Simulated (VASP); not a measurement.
Computed with PBE GGA, VASP's PBE PAW potentials (set 64) (plane waves; VASP).

VASP input:

File KPOINTS:
```
Automatic mesh
0
G
 5 3 1
0 0 0
```

**POSCAR**
```
BaS(110) slab
1
    4.5650117820     0.0000000000     0.0000000000
    0.0000000000     6.4559020486     0.0000000000
    0.0000000000     0.0000000000    33.4147477831
Ba S
8 8
Direct
  0.0000000000   0.0000000000   0.2645205654
  0.5000000000   0.5000000000   0.3259636701
  0.0000000000   0.0000000000   0.3981881993
  0.5000000000   0.5000000000   0.4650716616
  0.0000000000   0.0000000000   0.5349283384
  0.5000000000   0.5000000000   0.6018118007
  0.0000000000   0.0000000000   0.6740363299
  0.5000000000   0.5000000000   0.7354794346
  0.5000000000   0.0000000000   0.3257568600
  0.0000000000   0.5000000000   0.2637891096
  0.5000000000   0.0000000000   0.4646631092
  0.0000000000   0.5000000000   0.3984623877
  0.5000000000   0.0000000000   0.6015376123
  0.0000000000   0.5000000000   0.5353368908
  0.5000000000   0.0000000000   0.7362108904
  0.0000000000   0.5000000000   0.6742431400
```

INCAR:
```
! general
SYSTEM   =  BaS(110) slab
PREC     =  Normal
ENCUT    =  400
LREAL    =  .False.
LASPH    =  .True.

! electronic loop
EDIFF    =  1E-6
NELM     =  100
NELMIN   =  4
ALGO     =  Normal
LMAXMIX  =  4

! smearing
ISMEAR   =  0
SIGMA    =  0.05

! functional
GGA      =  PE

! output
LWAVE    =  .False.
LCHARG   =  .False.
LORBIT   =  11
LVHAR    =  .True.

! other
LDIPOL   =  .True.
IDIPOL   =  3
DIPOL    =  0.5 0.5 0.5
```

POTCAR, in this order: Ba_sv S (PBE.64 set). Program: vasp_std. Read from the step before: WAVECAR.

Output of the run:

### OSZICAR
```
       N       E                     dE             d eps       ncg     rms          rms(c)
DAV:   1    -0.791264825381E+02   -0.79126E+02   -0.33301E-05  1136   0.222E-02    0.711E-03
DAV:   2    -0.791264810682E+02    0.14699E-05   -0.11679E-05   904   0.107E-02    0.575E-03
DAV:   3    -0.791264806903E+02    0.37792E-06   -0.38654E-06   836   0.478E-03    0.383E-03
DAV:   4    -0.791264805791E+02    0.11115E-06   -0.53844E-07   628   0.262E-03
   1 F= -.79126481E+02 E0= -.79126481E+02  d E =-.272306E-14
```

**OUTCAR**
```
------------------------ aborting loop because EDIFF is reached ----------------------------------------
  FORCE on cell =-STRESS in cart. coord.  units (eV):
  Direction    XX          YY          ZZ          XY          YZ          ZX
  --------------------------------------------------------------------------------------
  Total        2.4078535     -5.6240743     -0.6614899      0.0000000      0.0000000      0.0000000
  in kB        3.9174514     -9.1500741     -1.0762094      0.0000000      0.0000000      0.0000000
  external PRESSURE =      -2.1029440 kB  Pullay stress =       0.0000000 kB
  volume of cell :      984.78
      direct lattice vectors                 reciprocal lattice vectors
     4.565011782  0.000000000  0.000000000     0.219057485  0.000000000  0.000000000
     0.000000000  6.455902049  0.000000000     0.000000000  0.154897022  0.000000000
     0.000000000  0.000000000 33.414747783     0.000000000  0.000000000  0.029926906
 POSITION                                       TOTAL-FORCE (eV/Angst)
 -----------------------------------------------------------------------------------
      0.00000      0.00000      8.83889         0.000000      0.000000     -0.001663
      2.28251      3.22795     10.89199         0.000000      0.000000      0.008189
      0.00000      0.00000     13.30536         0.000000      0.000000     -0.023530
      2.28251      3.22795     15.54025         0.000000      0.000000      0.016214
      0.00000      0.00000     17.87450         0.000000      0.000000     -0.016214
      2.28251      3.22795     20.10939         0.000000      0.000000      0.023530
      0.00000      0.00000     22.52275         0.000000      0.000000     -0.008189
      2.28251      3.22795     24.57586         0.000000      0.000000      0.001663
      2.28251      0.00000     10.88508         0.000000      0.000000      0.012827
      0.00000      3.22795      8.81445         0.000000      0.000000      0.022739
      2.28251      0.00000     15.52660         0.000000      0.000000      0.007844
      0.00000      3.22795     13.31452         0.000000      0.000000      0.016537
      2.28251      0.00000     20.10023         0.000000      0.000000     -0.016537
      0.00000      3.22795     17.88815         0.000000      0.000000     -0.007844
      2.28251      0.00000     24.60030         0.000000      0.000000     -0.022739
      0.00000      3.22795     22.52966         0.000000      0.000000     -0.012827
 -----------------------------------------------------------------------------------
    total drift:                                0.000000     -0.000000      0.000000
  FREE ENERGIE OF THE ION-ELECTRON SYSTEM (eV)
  ---------------------------------------------------
  free  energy   TOTEN  =       -79.1264805791 eV

  energy  without entropy=      -79.1264805791  energy(sigma->0) =      -79.12648058

 total charge

# of ion       s       p       d       tot
------------------------------------------
    1        2.010   5.595   0.284   7.889
    2        2.011   5.617   0.283   7.911
    3        2.008   5.616   0.257   7.881
    4        2.009   5.618   0.262   7.889
    5        2.009   5.618   0.262   7.889
    6        2.008   5.616   0.257   7.881
    7        2.011   5.617   0.283   7.911
    8        2.010   5.595   0.284   7.889
    9        1.321   2.425   0.000   3.747
   10        1.325   2.386   0.000   3.711
   11        1.320   2.418   0.000   3.739
   12        1.321   2.412   0.000   3.733
   13        1.321   2.412   0.000   3.733
   14        1.320   2.418   0.000   3.739
   15        1.325   2.386   0.000   3.711
   16        1.321   2.425   0.000   3.747
--------------------------------------------------
tot         26.650  64.175   2.173  92.998
```
(Selected blocks of OUTCAR.)

**OUTCAR**
```
 val. band max:       -0.7702449116   @ k =   0.0000   0.0000   0.0000

 cond. band min:       1.0581087150   @ k =   0.4000   0.0000   0.0000


 Fermi energy:        -0.5088840051

 k-point     1 :       0.0000    0.0000    0.0000
  band No.  band energies     occupation
      1     -28.2123      2.00000
      2     -28.2123      2.00000
      3     -27.5980      2.00000
      4     -27.5971      2.00000
      5     -27.4128      2.00000
      6     -27.3910      2.00000
      7     -27.0221      2.00000
      8     -27.0221      2.00000
      9     -13.7851      2.00000
     10     -13.7843      2.00000
     11     -13.4162      2.00000
     12     -13.4162      2.00000
     13     -13.2988      2.00000
     14     -13.2988      2.00000
     15     -13.2080      2.00000
     16     -13.1861      2.00000
     17     -12.9544      2.00000
     18     -12.9236      2.00000
     19     -12.9020      2.00000
     20     -12.8700      2.00000
     21     -12.7714      2.00000
     22     -12.7583      2.00000
     23     -12.7134      2.00000
     24     -12.5701      2.00000
     25     -12.5659      2.00000
     26     -12.5404      2.00000
     27     -12.5045      2.00000
     28     -12.4898      2.00000
     29     -12.3718      2.00000
     30     -12.3714      2.00000
     31     -12.1540      2.00000
     32     -12.1539      2.00000
     33     -11.5651      2.00000
     34     -11.5226      2.00000
     35     -11.2207      2.00000
     36     -11.2135      2.00000
     37     -10.8996      2.00000
     38     -10.8990      2.00000
     39     -10.3498      2.00000
     40     -10.3486      2.00000
     41      -2.8430      2.00000
     42      -2.8128      2.00000
     43      -2.3832      2.00000
     44      -2.3467      2.00000
     45      -2.3412      2.00000
     46      -2.3347      2.00000
     47      -1.9595      2.00000
     48      -1.9434      2.00000
     49      -1.9430      2.00000
     50      -1.9335      2.00000
     51      -1.8617      2.00000
...
```

Unless said otherwise, spin-orbit coupling is left out, though it shifts the bands of the heavy elements here.

The cell is a thin slab with vacuum, built from BaS (rock salt): (110) face.
